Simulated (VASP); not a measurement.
These are PBE GGA, VASP's PBE PAW potentials (set 64) (plane waves; VASP) values and carry that method's errors.

VASP ran on this input.

### KPOINTS
```
Automatic mesh
0
Gamma
9 9 5
0 0 0
```

### POSCAR
```
Mg3Sb2
1.0
  2.0567323087  -3.5623700979   0.0000000000
  2.0567323087   3.5623700979   0.0000000000
  0.0000000000   0.0000000000   6.4374241389
Mg Sb
3 2
Direct
  0.0000000000   0.0000000000   0.0000000000
  0.3333330000   0.6666670000   0.6274839538
  0.6666670000   0.3333330000   0.3725160462
  0.3333330000   0.6666670000   0.2109768612
  0.6666670000   0.3333330000   0.7890231388
```

### INCAR
```
# general
SYSTEM  = Mg3Sb2
PREC    = Accurate
ENCUT   = 500
LREAL   = .False.
LASPH   = .True.

# electronic loop
EDIFF   = 1E-6
NELM    = 100
ALGO    = Normal
LMAXMIX = 4

# smearing
ISMEAR  = 1
SIGMA   = 0.1

# functional
GGA     = PE

# ions
IBRION  = 2
NSW     = 40
ISIF    = 3
EDIFFG  = -0.02
PSTRESS = 450

# output
LWAVE   = .False.
LCHARG  = .False.
```

POTCAR, in this order: Mg Sb (PBE.64 set). Program: vasp_std.

Output of the run:

### OSZICAR
```
       N       E                     dE             d eps       ncg     rms          rms(c)
DAV:   1     0.604825464196E+02    0.60483E+02   -0.54391E+03  1200   0.102E+03
DAV:   2    -0.839907716766E+01   -0.68882E+02   -0.64207E+02  1496   0.154E+02
DAV:   3    -0.123513488827E+02   -0.39523E+01   -0.38040E+01  1540   0.399E+01
DAV:   4    -0.124100032895E+02   -0.58654E-01   -0.58534E-01  1444   0.532E+00
DAV:   5    -0.124107826915E+02   -0.77940E-03   -0.77921E-03  1452   0.723E-01    0.550E+00
DAV:   6    -0.120505201341E+02    0.36026E+00   -0.40280E-01  1300   0.328E+00    0.366E+00
DAV:   7    -0.119588507656E+02    0.91669E-01   -0.37574E-01  1372   0.328E+00    0.117E+00
DAV:   8    -0.119564847180E+02    0.23660E-02   -0.16517E-02  1336   0.855E-01    0.925E-02
DAV:   9    -0.119563262303E+02    0.15849E-03   -0.11338E-03  1412   0.234E-01    0.264E-02
DAV:  10    -0.119563276476E+02   -0.14173E-05   -0.10417E-04  1440   0.683E-02    0.102E-02
DAV:  11    -0.119563276056E+02    0.41949E-07   -0.97198E-06  1396   0.209E-02
   1 F= 0.14538485E+02 E0= 0.14538629E+02  d E =0.145385E+02
       N       E                     dE             d eps       ncg     rms          rms(c)
DAV:   1    -0.574749314286E+01    0.62088E+01   -0.30192E+01  1300   0.335E+01    0.596E+00
DAV:   2    -0.463535363193E+01    0.11121E+01   -0.14405E+00  1368   0.814E+00    0.333E+00
DAV:   3    -0.424702430987E+01    0.38833E+00   -0.99547E-01  1208   0.538E+00    0.118E+00
DAV:   4    -0.424138480015E+01    0.56395E-02   -0.23573E-02  1420   0.124E+00    0.935E-01
DAV:   5    -0.423414354508E+01    0.72413E-02   -0.44928E-03  1408   0.482E-01    0.556E-02
DAV:   6    -0.423400883818E+01    0.13471E-03   -0.46996E-04  1364   0.155E-01    0.351E-02
DAV:   7    -0.423399656216E+01    0.12276E-04   -0.45196E-05  1384   0.457E-02    0.843E-03
DAV:   8    -0.423399600720E+01    0.55495E-06   -0.17175E-06  1072   0.100E-02
   2 F= 0.16040819E+02 E0= 0.16041112E+02  d E =0.150233E+01
       N       E                     dE             d eps       ncg     rms          rms(c)
DAV:   1    -0.109954919063E+02   -0.67615E+01   -0.13101E+01  1312   0.201E+01    0.368E+00
DAV:   2    -0.104536772768E+02    0.54181E+00   -0.81898E-01  1324   0.580E+00    0.220E+00
DAV:   3    -0.102857121330E+02    0.16797E+00   -0.48200E-01  1260   0.357E+00    0.511E-01
DAV:   4    -0.102820079584E+02    0.37042E-02   -0.11760E-02  1396   0.840E-01    0.439E-01
DAV:   5    -0.102788274024E+02    0.31806E-02   -0.11853E-03  1396   0.256E-01    0.760E-02
DAV:   6    -0.102787444426E+02    0.82960E-04   -0.25336E-04  1348   0.101E-01    0.237E-02
DAV:   7    -0.102787464876E+02   -0.20450E-05   -0.78325E-06  1404   0.233E-02    0.592E-03
DAV:   8    -0.102787471440E+02   -0.65637E-06   -0.13435E-06   752   0.707E-03
   3 F= 0.14150580E+02 E0= 0.14150772E+02  d E =-.387905E+00
       N       E                     dE             d eps       ncg     rms          rms(c)
DAV:   1    -0.101655804238E+02    0.11317E+00   -0.90824E-03  1328   0.539E-01    0.965E-02
DAV:   2    -0.101652320668E+02    0.34836E-03   -0.51130E-04  1296   0.145E-01    0.574E-02
DAV:   3    -0.101651292061E+02    0.10286E-03   -0.32678E-04  1276   0.922E-02    0.151E-02
DAV:   4    -0.101651286865E+02    0.51957E-06   -0.69883E-06  1388   0.210E-02
   4 F= 0.14149013E+02 E0= 0.14149195E+02  d E =-.389473E+00
       N       E                     dE             d eps       ncg     rms          rms(c)
DAV:   1    -0.101228103943E+02    0.42319E-01   -0.12017E-03  1324   0.197E-01    0.353E-02
DAV:   2    -0.101227663017E+02    0.44093E-04   -0.66264E-05  1316   0.524E-02    0.211E-02
DAV:   3    -0.101227551144E+02    0.11187E-04   -0.42859E-05  1248   0.333E-02    0.548E-03
DAV:   4    -0.101227553773E+02   -0.26292E-06   -0.85296E-07   720   0.762E-03
   5 F= 0.14149040E+02 E0= 0.14149220E+02  d E =-.389446E+00
       N       E                     dE             d eps       ncg     rms          rms(c)
DAV:   1    -0.101081623913E+02    0.14593E-01   -0.79007E-02  1248   0.199E+00    0.545E-02
DAV:   2    -0.101083621021E+02   -0.19971E-03   -0.32597E-03  1412   0.437E-01    0.243E-02
DAV:   3    -0.101083411342E+02    0.20968E-04   -0.77686E-05  1448   0.688E-02    0.112E-02
DAV:   4    -0.101083393594E+02    0.17748E-05   -0.10983E-05  1408   0.220E-02    0.558E-03
DAV:   5    -0.101083387126E+02    0.64678E-06   -0.73180E-07   704   0.606E-03
   6 F= 0.14144805E+02 E0= 0.14145009E+02  d E =-.423435E-02
       N       E                     dE             d eps       ncg     rms          rms(c)
DAV:   1    -0.100997646557E+02    0.85747E-02   -0.18593E-02  1252   0.965E-01    0.265E-02
DAV:   2    -0.100998118053E+02   -0.47150E-04   -0.76765E-04  1412   0.212E-01    0.118E-02
DAV:   3    -0.100998065526E+02    0.52527E-05   -0.17970E-05  1468   0.331E-02    0.558E-03
DAV:   4    -0.100998059218E+02    0.63078E-06   -0.25241E-06  1224   0.105E-02
   7 F= 0.14144303E+02 E0= 0.14144523E+02  d E =-.473703E-02
       N       E                     dE             d eps       ncg     rms          rms(c)
DAV:   1    -0.101895606463E+02   -0.89754E-01   -0.74610E-03  1288   0.540E-01    0.753E-02
DAV:   2    -0.101893519679E+02    0.20868E-03   -0.32142E-04  1376   0.124E-01    0.459E-02
DAV:   3    -0.101892697013E+02    0.82267E-04   -0.23086E-04  1260   0.779E-02    0.129E-02
DAV:   4    -0.101892681270E+02    0.15743E-05   -0.56406E-06  1396   0.185E-02    0.112E-02
DAV:   5    -0.101892652538E+02    0.28732E-05   -0.42936E-07   668   0.547E-03    0.102E-03
DAV:   6    -0.101892650910E+02    0.16279E-06   -0.14176E-07   600   0.284E-03
   8 F= 0.14144263E+02 E0= 0.14144480E+02  d E =-.391422E-04
       N       E                     dE             d eps       ncg     rms          rms(c)
DAV:   1    -0.101462697227E+02    0.42996E-01   -0.17386E-03  1288   0.261E-01    0.362E-02
DAV:   2    -0.101462248553E+02    0.44867E-04   -0.74799E-05  1376   0.598E-02    0.220E-02
DAV:   3    -0.101462118676E+02    0.12988E-04   -0.53420E-05  1268   0.375E-02    0.630E-03
DAV:   4    -0.101462120468E+02   -0.17916E-06   -0.12087E-06   820   0.888E-03
   9 F= 0.14144045E+02 E0= 0.14144264E+02  d E =-.257274E-03
       N       E                     dE             d eps       ncg     rms          rms(c)
DAV:   1    -0.101290533005E+02    0.17159E-01   -0.14019E-03  1232   0.283E-01    0.150E-02
DAV:   2    -0.101290486318E+02    0.46686E-05   -0.73639E-05  1392   0.629E-02    0.103E-02
DAV:   3    -0.101290470128E+02    0.16190E-05   -0.73156E-06  1372   0.162E-02    0.284E-03
DAV:   4    -0.101290473973E+02   -0.38452E-06   -0.53517E-07   644   0.524E-03
  10 F= 0.14143858E+02 E0= 0.14144066E+02  d E =-.186788E-03
```

OUTCAR:
```
------------------------ aborting loop because EDIFF is reached ----------------------------------------
  FORCE on cell =-STRESS in cart. coord.  units (eV):
  Direction    XX          YY          ZZ          XY          YZ          ZX
  --------------------------------------------------------------------------------------
  Total       24.2287466     24.2289871     24.3722832      0.0000000     -0.0000000     -0.0000000
  in kB      449.1813236    449.1857811    451.8423758      0.0000000     -0.0000000     -0.0000000
  external PRESSURE =       0.0698268 kB  Pullay stress =     450.0000000 kB
  volume of cell :       86.42
      direct lattice vectors                 reciprocal lattice vectors
     1.998086960 -3.460805304 -0.000000000     0.250239359 -0.144475044 -0.000000000
     1.998086960  3.460805304  0.000000000     0.250239359  0.144475044  0.000000000
     0.000000000 -0.000000000  6.248823978    -0.000000000 -0.000000000  0.160030112
 POSITION                                       TOTAL-FORCE (eV/Angst)
 -----------------------------------------------------------------------------------
      1.99809      3.46081      0.00000        -0.000000      0.000000      0.000000
      1.99809      1.15360      3.91229        -0.000000      0.000000     -0.009824
      1.99809     -1.15360      2.33654        -0.000000     -0.000000      0.009824
      1.99809      1.15360      1.30200        -0.000000      0.000000     -0.008304
      1.99809     -1.15360      4.94683         0.000000     -0.000000      0.008304
 -----------------------------------------------------------------------------------
    total drift:                               -0.000000     -0.000000      0.000000
  FREE ENERGIE OF THE ION-ELECTRON SYSTEM (eV)
  ---------------------------------------------------
  free  energy   TOTEN  =       -10.1290473973 eV

  energy  without entropy=      -10.1284261590  energy(sigma->0) =      -10.12884032
  enthalpy is  TOTEN    =        14.1438584647 eV   P V=       24.2729058621

 reached required accuracy - stopping structural energy minimisation
```
(Selected blocks of OUTCAR.)

File CONTCAR:
```
Mg3Sb2
   1.00000000000000
     1.9980869599880025   -3.4608053044836953   -0.0000000000000000
     1.9980869599880025    3.4608053044836953    0.0000000000000000
     0.0000000000000000   -0.0000000000000000    6.2488239778862562
  Mg              Sb
     3     2
Direct
     0.0000000000000000    1.0000000000000000    0.0000000000000000
     0.3333330000000032    0.6666669999999968    0.6260838738010467
     0.6666669999999968    0.3333330000000032    0.3739161261989533
     0.3333330000000032    0.6666669999999968    0.2083586688031740
     0.6666669999999968    0.3333330000000032    0.7916413311968258
```

Energy and stress use the plane-wave basis of the starting cell.

The compound is Mg3Sb2 in the a-la2o3 structure. This run relaxes it under an external pressure of 45 GPa. Symmetry was kept, so distortions that lower it aren't found.
